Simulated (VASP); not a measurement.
The input files of a VASP run:

INCAR:
```
SYSTEM = HgTe
PREC = Accurate
ENCUT = 400
EDIFF = 1E-6
NELM = 100
ALGO = Normal
LREAL = .FALSE.
LASPH = .TRUE.
ISMEAR = -1
SIGMA = 1.5
GGA = PE
LMAXMIX = 6
LWAVE = .FALSE.
LCHARG = .FALSE.
ISIF = 2
```

**KPOINTS**
```
Automatic mesh
0
Gamma
5 5 5
0 0 0
```

POSCAR:
```
HgTe
1
    0.0000000000     3.2946000000     3.2946000000
    3.2946000000     0.0000000000     3.2946000000
    3.2946000000     3.2946000000     0.0000000000
Hg Te
1 1
Direct
  0.0000000000   0.0000000000   0.0000000000
  0.2500000000   0.2500000000   0.2500000000
```

POTCAR, in this order: Hg Te (PBE.64 set). Program: vasp_std.

Task: What happens when VASP runs on this input?

Result: There is a fault: SIGMA is far too large. The run ends without an error. Against the sound run, the energy per atom (σ→0) goes up by 0.289 eV/atom; the pressure increases by 6.93 GPa.

standard output:
```
 POSCAR found type information on POSCAR HgTe
 POSCAR found :  2 types and       2 ions
 Reading from existing POTCAR
 Reading from existing POTCAR
 LDA part: xc-table for (Slater+PW92), standard interpolation
 POSCAR, INCAR and KPOINTS ok, starting setup
 WAVECAR not read
 entering main loop
       N       E                     dE             d eps       ncg     rms          rms(c)
DAV:   1     0.900039744666E+02    0.90004E+02   -0.70777E+03   260   0.959E+02
DAV:   2    -0.302865194230E+01   -0.93033E+02   -0.89317E+02   275   0.243E+02
DAV:   3    -0.697648641546E+01   -0.39478E+01   -0.38789E+01   325   0.501E+01
DAV:   4    -0.701717885126E+01   -0.40692E-01   -0.40635E-01   360   0.462E+00
DAV:   5    -0.701754156567E+01   -0.36271E-03   -0.36180E-03   315   0.246E-01    0.101E+01
DAV:   6    -0.677435027624E+01    0.24319E+00   -0.89173E-01   290   0.125E+01    0.775E+00
DAV:   7    -0.677346584952E+01    0.88443E-03   -0.71984E-02   260   0.240E+00    0.270E+00
DAV:   8    -0.677183672592E+01    0.16291E-02   -0.27897E-03   270   0.615E-01    0.642E-01
DAV:   9    -0.677179840236E+01    0.38324E-04   -0.62240E-04   270   0.238E-01    0.833E-02
DAV:  10    -0.677185148992E+01   -0.53088E-04   -0.57914E-05   310   0.694E-02    0.359E-02
DAV:  11    -0.677187829513E+01   -0.26805E-04   -0.42021E-05   285   0.398E-02    0.339E-02
DAV:  12    -0.677187855457E+01   -0.25944E-06   -0.71909E-07   198   0.657E-03

 -----------------------------------------------------------------------------
|                                                                             |
|           W    W    AA    RRRRR   N    N  II  N    N   GGGG   !!!           |
|           W    W   A  A   R    R  NN   N  II  NN   N  G    G  !!!           |
|           W    W  A    A  R    R  N N  N  II  N N  N  G       !!!           |
|           W WW W  AAAAAA  RRRRR   N  N N  II  N  N N  G  GGG   !            |
|           WW  WW  A    A  R   R   N   NN  II  N   NN  G    G                |
|           W    W  A    A  R    R  N    N  II  N    N   GGGG   !!!           |
|                                                                             |
|     Your highest band is occupied at some k-points! Unless you are          |
|     performing a calculation for an insulator or semiconductor, without     |
|     unoccupied bands, you have included TOO FEW BANDS!! Please increase     |
|     the parameter NBANDS in file INCAR to ensure that the highest band      |
|     is unoccupied at all k-points. It is always recommended to include      |
|     a few unoccupied bands to accelerate the convergence of                 |
|     molecular-dynamics runs (even for insulators or semiconductors),        |
|     since the presence of unoccupied bands improves wavefunction            |
|     prediction and helps to suppress 'band-crossings'.                      |
|                                                                             |
 -----------------------------------------------------------------------------

   1 F= -.67718786E+01 E0= -.30371243E+01  d E =-.746951E+01
```

File OUTCAR:
```
------------------------ aborting loop because EDIFF is reached ----------------------------------------
  FORCE on cell =-STRESS in cart. coord.  units (eV):
  Direction    XX          YY          ZZ          XY          YZ          ZX
  --------------------------------------------------------------------------------------
  Total        3.6316998      3.6316998      3.6316998     -0.0000000     -0.0000000     -0.0000000
  in kB       81.3546631     81.3546631     81.3546631     -0.0000000     -0.0000000     -0.0000000
  external PRESSURE =      81.3546631 kB  Pullay stress =       0.0000000 kB
  volume of cell :       71.52
      direct lattice vectors                 reciprocal lattice vectors
     0.000000000  3.294600000  3.294600000    -0.151763492  0.151763492  0.151763492
     3.294600000  0.000000000  3.294600000     0.151763492 -0.151763492  0.151763492
     3.294600000  3.294600000  0.000000000     0.151763492  0.151763492 -0.151763492
 POSITION                                       TOTAL-FORCE (eV/Angst)
 -----------------------------------------------------------------------------------
      0.00000      0.00000      0.00000        -0.000000     -0.000000     -0.000000
      1.64730      1.64730      1.64730         0.000000      0.000000      0.000000
 -----------------------------------------------------------------------------------
    total drift:                                0.000000      0.000000      0.000000
  FREE ENERGIE OF THE ION-ELECTRON SYSTEM (eV)
  ---------------------------------------------------
  free  energy   TOTEN  =        -6.7718785546 eV

  energy  without entropy=        0.6976299028  energy(sigma->0) =       -3.03712433
```
(Selected blocks of OUTCAR.)

To mend it, set ISMEAR = 0, set SIGMA = 0.05.

The mended run (PBE GGA, plane waves, VASP's PBE PAW potentials (set 64)) converges, and its OSZICAR ends with
```
   1 F= -.36160249E+01 E0= -.36157164E+01  d E =-.617049E-03
```

The compound is HgTe in the zinc blende structure. The cell was not relaxed at this level. VASP's warning that the highest band is occupied comes from the large SIGMA: the mended run has the same 13 bands and gives no such warning.
